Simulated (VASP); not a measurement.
# NaTbC (P4mm) in VASP: a series of runs

Runs on NaTbC. Level: PBE. Tasks: relaxation of cell and atoms, single point.

Program: VASP 6.6.1. These are calculated values, not measurements. Logs are shortened: lines on timing, memory, paths and dates and some standing lists are left out, and cuts for length are marked.

## 1. The cell of the first run

It takes space group P4mm (No. 99, tetragonal). Conventional cell: a = 3.171 Å, b = 3.171 Å, c = 6.162 Å, α = 90.00°, β = 90.00°, γ = 90.00°. Within 3.0 Å of Na (site symmetry 4mm) lie 4 C at 2.26 Å and 1 Tb at 2.60 Å. Tb (site symmetry 4mm) has 1 Na at 2.60 Å and 4 Tb at 3.17 Å and 4 C at 3.21 Å within 3.4 Å. Within 3.0 Å of C (site symmetry 4mm) lie 4 Na at 2.26 Å.

The cell was generated, and may not be a known phase.

## 2. Relaxation of cell and atoms, PBE

The input, INCAR:

```
PREC     = Accurate       # precision mode
ENCUT    = 600            # plane-wave cutoff, eV
EDIFF    = 1E-7           # SCF threshold, eV
ISMEAR   = 0              # smearing method
SIGMA    = 0.1            # smearing width, eV
LREAL    = False          # projectors in reciprocal space
LASPH    = True           # aspherical terms in the spheres
NELM     = 200            # most SCF steps
ALGO     = Normal         # electronic algorithm
ISIF     = 3              # what is computed and relaxed
LWAVE    = False          # write WAVECAR
LCHARG   = False          # write CHGCAR
GGA      = PE             # functional
IBRION   = 2              # ionic algorithm
NSW      = 90             # ionic steps
EDIFFG   = -0.04          # ionic threshold
GGA_COMPAT= False        
NELMIN   = 4            
LMAXMIX  = 6              # l up to which the mixer works
```

The input, KPOINTS:

```
Automatic mesh
0
Gamma
  6 6 4
```

The input, POSCAR:

```
NaTbC
1.0
    3.1708738300      0.0000000000      0.0000000000
    0.0000000000      3.1708738300      0.0000000000
    0.0000000000      0.0000000000      6.1624482800
Na Tb C
1 1 1
Direct
    0.0000000000      0.0000000000      0.1558338500
    0.0000000000      0.0000000000      0.7332729700
    0.5000000000      0.5000000000      0.1068389000
```

Potentials or basis: VASP PAW PBE potentials, release 64 (Na_pv, Tb_3, C), 4f in core.

The run is started by

```sh
> cat potpaw_PBE.64/Na_pv/POTCAR potpaw_PBE.64/Tb_3/POTCAR potpaw_PBE.64/C/POTCAR > POTCAR
> mpirun -np 1 vasp_std > vasp.out
```

OUTCAR:

```text
PREC = Accurate
   ENCUT = 600
   EDIFF = 1E-7
   ISMEAR = 0
   LREAL = False
   LASPH = True
   NELM = 200
   ISIF = 3
   GGA = PE
   IBRION = 2
   NSW = 90
   EDIFFG = -0.04
   NELMIN = 4

 ion  position               nearest neighbor table
   1  0.000  0.000  0.156-   3 2.26   3 2.26   3 2.26   3 2.26   2 2.60
   2  0.000  0.000  0.733-   1 2.60
   3  0.500  0.500  0.107-   1 2.26   1 2.26   1 2.26   1 2.26

  LATTYP: Found a simple tetragonal cell.
 ALAT       =     3.1708738300
 C/A-ratio  =     1.9434542686

  Lattice vectors:

 A1 = (   3.1708738300,   0.0000000000,   0.0000000000)
 A2 = (   0.0000000000,   3.1708738300,   0.0000000000)
 A3 = (   0.0000000000,   0.0000000000,   6.1624482800)

Analysis of symmetry for initial positions (statically):
=====================================================================
 Subroutine PRICEL returns:
 Original cell was already a primitive cell.

 Routine SETGRP: Setting up the symmetry group for a
 simple tetragonal supercell.

 Subroutine GETGRP returns: Found  8 space group operations
 (whereof  8 operations were pure point group operations)
 out of a pool of 16 trial point group operations.

The static configuration has the point symmetry C_4v.

Analysis of symmetry for dynamics (positions and initial velocities):
=====================================================================
 Subroutine PRICEL returns:
 Original cell was already a primitive cell.

 Routine SETGRP: Setting up the symmetry group for a
 simple tetragonal supercell.

 Subroutine GETGRP returns: Found  8 space group operations
 (whereof  8 operations were pure point group operations)
 out of a pool of 16 trial point group operations.

The dynamic configuration has the point symmetry C_4v.

 Subroutine INISYM returns: Found  8 space group operations
 (whereof  8 operations are pure point group operations),
 and found     1 'primitive' translations

----------------------------------------------------------------------------------------

                                     Primitive cell

  volume of cell :      61.9600

  direct lattice vectors                    reciprocal lattice vectors
     3.170873830  0.000000000  0.000000000     0.315370479  0.000000000  0.000000000
     0.000000000  3.170873830  0.000000000     0.000000000  0.315370479  0.000000000
     0.000000000  0.000000000  6.162448280     0.000000000  0.000000000  0.162273167

  length of vectors
     3.170873830  3.170873830  6.162448280     0.315370479  0.315370479  0.162273167

  position of ions in fractional coordinates (direct lattice)
     0.000000000  0.000000000  0.155833850
     0.000000000  0.000000000  0.733272970
     0.500000000  0.500000000  0.106838900

  ion indices of the primitive-cell ions
   primitive index   ion index
                 1           1
                 2           2
                 3           3

----------------------------------------------------------------------------------------

 KPOINTS: Automatic mesh

Automatic generation of k-mesh.
 Grid dimensions read from file:
 generate k-points for:    6    6    4

 Generating k-lattice:

  Cartesian coordinates                     Fractional coordinates (reciprocal lattice)
     0.052561747  0.000000000  0.000000000     0.166666667  0.000000000  0.000000000
     0.000000000  0.052561747  0.000000000     0.000000000  0.166666667  0.000000000
     0.000000000  0.000000000  0.040568292     0.000000000  0.000000000  0.250000000

  Length of vectors
     0.052561747  0.052561747  0.040568292

  Shift w.r.t. Gamma in fractional coordinates (k-lattice)
     0.000000000  0.000000000  0.000000000

 Subroutine IBZKPT returns following result:
 ===========================================

 Found     30 irreducible k-points:

 Following reciprocal coordinates:
            Coordinates               Weight
  0.000000  0.000000  0.000000      1.000000
  0.166667  0.000000  0.000000      4.000000
  0.333333  0.000000  0.000000      4.000000
  0.500000  0.000000  0.000000      2.000000
[... 38 lines left out ...]
 conjugate gradient relaxation of ions
 non-spin polarized calculation
 Gauss-broadening in eV      SIGMA  =   0.10
  energy-cutoff  :      600.00
  volume of cell :       61.96
 maximum number of plane-waves:      2092
 NGX is ok and might be reduce to    28
   NGX = 13   NGY = 13   NGZ = 25

--------------------------------------- Ionic step        1  -------------------------------------------

 number of electron      20.0000004 magnetization

 Free energy of the ion-electron system (eV)
  ---------------------------------------------------
  ext. energy  EPLUGINS =         0.00000000
  ---------------------------------------------------
  free energy    TOTEN  =        -9.60994487 eV

  energy without entropy =       -9.59703118  energy(sigma->0) =       -9.60348802

------------------------ aborting loop because EDIFF is reached ----------------------------------------

  FORCE on cell =-STRESS in cart. coord.  units (eV):
  Direction    XX          YY          ZZ          XY          YZ          ZX
  --------------------------------------------------------------------------------------
  -------------------------------------------------------------------------------------
  Total        2.7383935      2.7383935     -0.5479395      0.0000000      0.0000000      0.0000000
  in kB       70.8101026     70.8101026    -14.1687642      0.0000000      0.0000000      0.0000000
  external PRESSURE =      42.4838136 kB  Pullay stress =       0.0000000 kB
[... 92 lines left out ...]
  FREE ENERGIE OF THE ION-ELECTRON SYSTEM (eV)
  ---------------------------------------------------
  free  energy   TOTEN  =       -10.6557442612 eV

  energy  without entropy=      -10.6429323085  energy(sigma->0) =      -10.64933828

[... ionic steps 4 to 27 ...]

--------------------------------------- Ionic step       28  -------------------------------------------

 number of electron      19.9999997 magnetization

------------------------ aborting loop because EDIFF is reached ----------------------------------------
[... 69 lines left out ...]
--------------------------------------- Ionic step       30  -------------------------------------------

 number of electron      19.9999998 magnetization

 Free energy of the ion-electron system (eV)
  ---------------------------------------------------
  ext. energy  EPLUGINS =         0.00000000
  ---------------------------------------------------
  free energy    TOTEN  =       -13.47458305 eV

  energy without entropy =      -13.46931946  energy(sigma->0) =      -13.47195125

 E-fermi :   1.5388     XC(G=0):  -8.3570

 val. band max:        1.4765058732   @ k =   0.3333   0.0000   0.2500
 cond. band min:       1.5827781430   @ k =   0.5000   0.1667   0.5000
 fundamental gap:      0.1062722698
 Fermi energy:         1.5387948269

 k-point     1 :       0.0000    0.0000    0.0000
  band No.  band energies     occupation
      1     -23.4012      2.00000
      2     -23.3569      2.00000
      3     -23.3569      2.00000
      4     -20.3504      2.00000
      5     -19.6223      2.00000
      6     -19.6223      2.00000
      7      -7.8196      2.00000
      8      -0.9920      2.00000
      9      -0.0086      2.00000
     10       2.1738      0.00000
     11       2.4413      0.00000
     12       2.4413      0.00000
     13       4.4667      0.00000
     14       6.5697      0.00000
[... 377 lines left out ...]
      1     -23.4149      2.00000
      2     -23.3928      2.00000
      3     -23.3519      2.00000
      4     -20.5023      2.00000
      5     -20.2513      2.00000
      6     -19.5145      2.00000
      7      -6.0825      2.00000
      8      -1.4603      2.00000
      9       0.1585      2.00000
     10       0.5609      2.00000
     11       2.9000      0.00000
     12       3.4242      0.00000
     13       4.0219      0.00000
     14       4.7200      0.00000

 [... further k-points ...]

------------------------ aborting loop because EDIFF is reached ----------------------------------------

  FORCE on cell =-STRESS in cart. coord.  units (eV):
  Direction    XX          YY          ZZ          XY          YZ          ZX
  --------------------------------------------------------------------------------------
  -------------------------------------------------------------------------------------
  Total       -0.0836639     -0.0836639     -0.1009363      0.0000000      0.0000000     -0.0000000
  in kB       -1.7697417     -1.7697417     -2.1351028      0.0000000      0.0000000     -0.0000000
  external PRESSURE =      -1.8915287 kB  Pullay stress =       0.0000000 kB
[... 18 lines left out ...]
  FREE ENERGIE OF THE ION-ELECTRON SYSTEM (eV)
  ---------------------------------------------------
  free  energy   TOTEN  =       -13.4745830476 eV

  energy  without entropy=      -13.4693194611  energy(sigma->0) =      -13.47195125

 reached required accuracy - stopping structural energy minimisation
```

It took 5.7 min on 1 thread of AMD EPYC 9R45 (Zen 5), shared host; peak memory 0.19 GiB.

Results:

```
Free energy                           : -13.4746 eV
Relaxed volume                        : 25.25 Å³/atom
Relaxed cell                          : a = 3.322 Å, b = 3.322 Å, c = 6.863 Å, α = 90.00°, β = 90.00°, γ = 90.00°
Space group after relaxing (to 0.1 Å) : P4mm (No. 99)
Energy gained by relaxing             : 1288.2 meV/atom
Ionic steps                           : 30
Pressure after relaxing               : -0.2 GPa
Largest force after relaxing          : 0.038 eV/Å
Band gap on the k mesh                : zero (bands 10 and 11 overlap by 1.08 eV)
```

Forces in eV/Å, atoms in the order of the input:
```
Na   0.000  0.000 -0.010
Tb   0.000  0.000 -0.027
C    0.000  0.000  0.038
```

Step by step:
```tsv
step	energy change (eV)	largest force (eV/Å)	pressure (GPa)	volume (Å³)
1	0.0000	2.7349	4.25	61.96
2	-0.6779	2.7440	-2.12	66.94
3	-1.0458	2.2183	-8.19	77.75
4	-1.4043	2.1770	-8.37	76.87
5	-2.3529	2.5679	-7.46	74.26
6	-3.1069	0.9441	0.60	69.21
7	-3.1516	1.1622	-1.38	70.10
8	-3.5531	0.5146	4.11	68.09
9	-3.5574	0.6536	5.22	67.74
10	-3.7195	0.4087	2.00	73.05
11	-3.7797	0.2557	-0.58	78.75
12	-3.7806	0.2469	-0.88	79.56
13	-3.7935	0.2125	0.04	79.30
14	-3.7936	0.2091	0.14	79.27
15	-3.7983	0.1926	-0.02	79.47
16	-3.8087	0.1521	-0.44	80.06
17	-3.8176	0.0803	-1.29	81.25
18	-3.8203	0.0744	-1.21	81.06
19	-3.8275	0.1373	-0.96	80.47
20	-3.8390	0.2500	-0.47	79.31
21	-3.8402	0.4379	0.74	77.01
22	-3.8443	0.3567	0.07	78.20
23	-3.8498	0.2936	0.00	77.74
24	-3.8526	0.2049	-0.09	77.17
25	-3.8548	0.1701	-0.22	77.17
26	-3.8591	0.0646	-0.59	77.18
27	-3.8562	0.1494	-1.28	77.18
28	-3.8599	0.0357	-0.81	77.18
29	-3.8618	0.0235	-0.64	76.78
30	-3.8646	0.0377	-0.19	75.74
```

Final structure:
```cif
data_structure
_symmetry_space_group_name_H-M 'P 1'
_symmetry_Int_Tables_number 1
_cell_length_a 3.3220
_cell_length_b 3.3220
_cell_length_c 6.8632
_cell_angle_alpha 90.000
_cell_angle_beta 90.000
_cell_angle_gamma 90.000
_cell_volume 75.74
loop_
_atom_site_label
_atom_site_type_symbol
_atom_site_fract_x
_atom_site_fract_y
_atom_site_fract_z
_atom_site_occupancy
Na1 Na 0.00000 0.00000 0.26648 1
Tb1 Tb 0.00000 0.00000 0.81672 1
C1 C 0.50000 0.50000 0.91275 1
```

Levels at points of the mesh, in eV from the Fermi level:
| k point | band 6 | band 7 | band 8 | band 9 | band 10 | band 11 | band 12 | band 13 | band 14 |
| --- | --- | --- | --- | --- | --- | --- | --- | --- | --- |
| (0.00, 0.00, 0.00) | -21.16 | -9.36 | -2.53 | -1.55 | 0.64 | 0.90 | 0.90 | 2.93 | 5.03 |
| (0.50, 0.00, 0.00) | -21.05 | -7.62 | -3.04 | -1.17 | -0.98 | 0.79 | 1.13 | 3.20 | 4.78 |
| (0.50, 0.50, 0.00) | -21.70 | -8.71 | -1.17 | -1.17 | -0.30 | 2.62 | 2.91 | 2.91 | 5.25 |
| (0.00, 0.00, 0.50) | -21.16 | -9.35 | -2.83 | -0.82 | 0.64 | 0.90 | 0.90 | 1.57 | 5.82 |
| (0.50, 0.00, 0.50) | -21.05 | -7.62 | -3.00 | -1.38 | -0.98 | 1.36 | 1.89 | 2.48 | 3.18 |
| (0.50, 0.50, 0.50) | -21.70 | -8.71 | -1.19 | -1.19 | -0.37 | 2.92 | 2.92 | 3.02 | 5.56 |

Caveat: the volume moved by over 15 % at a fixed basis, so the end points are rough; spin-orbit coupling is left out, which moves the levels of the heavy elements; the 4f electrons are frozen in the core, so they carry no moment and show no levels. Spin polarisation is off, so any magnetic state and its effect on volume and gap are missing.

(Part 1 of 2 ends here.)

The gap in the log of VASP goes by the Fermi energy; the results here count the filled bands.